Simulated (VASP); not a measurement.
Level of theory: PBE GGA, VASP's PBE PAW potentials (set 64) (plane waves; VASP).

The input files of a VASP run:

### INCAR
```
NEDOS = 601
LWAVE = .FALSE.
ISMEAR = -5   # tetrahedra, Bloechl
ALGO = Normal   # blocked Davidson
LREAL = .FALSE.   # projection in real space or not
LMAXMIX = 4   # l cut-off of mixed one-centre charges
LEFG = .TRUE.
NELM = 100   # most electronic steps
ENCUT = 400   # plane-wave cut-off (eV)
LASPH = .TRUE.
GGA = PE
LCHARG = .TRUE.
PREC = Accurate
SYSTEM = FeS2
LORBIT = 11   # lm-projected
ISIF = 2
EDIFF = 1E-7   # SCF stop (eV)
```

**KPOINTS**
```
Automatic mesh
0
Gamma
7 6 5
0 0 0
```

File POSCAR:
```
FeS2
10.8181210
  0.3132627711   0.0000000000   0.0000000000
  0.0000000000   0.4101669256   0.0000000000
  0.0000000000   0.0000000000   0.4999999998
Fe S
2 4
direct
  0.0000000000   0.0000000000   0.0000000000
  0.5000000000   0.5000000000   0.5000000000
  0.0000000000   0.2054735998   0.3755779495
  0.5000000000   0.7054735998   0.1244220505
  0.5000000000   0.2945264002   0.8755779495
  0.0000000000   0.7945264002   0.6244220505
```

POTCAR, in this order: Fe S (PBE.64 set). Program: vasp_std.

What will the output report for the number of irreducible k-points (NKPTS), number of bands (NBANDS), largest plane-wave count, number of space-group operations, FFT grid (NGX, NGY, NGZ)?

| Property | Result |
|---|---|
| number of irreducible k-points (NKPTS) | 48 |
| number of bands (NBANDS) | 24 |
| largest plane-wave count | 1506 |
| number of space-group operations | 8 |
| FFT grid (NGX, NGY, NGZ) | 24 × 30 × 36 |

The compound is FeS2 in the marcasite structure. It was relaxed first. The run is not spin-polarised, so no magnetic state was tried.
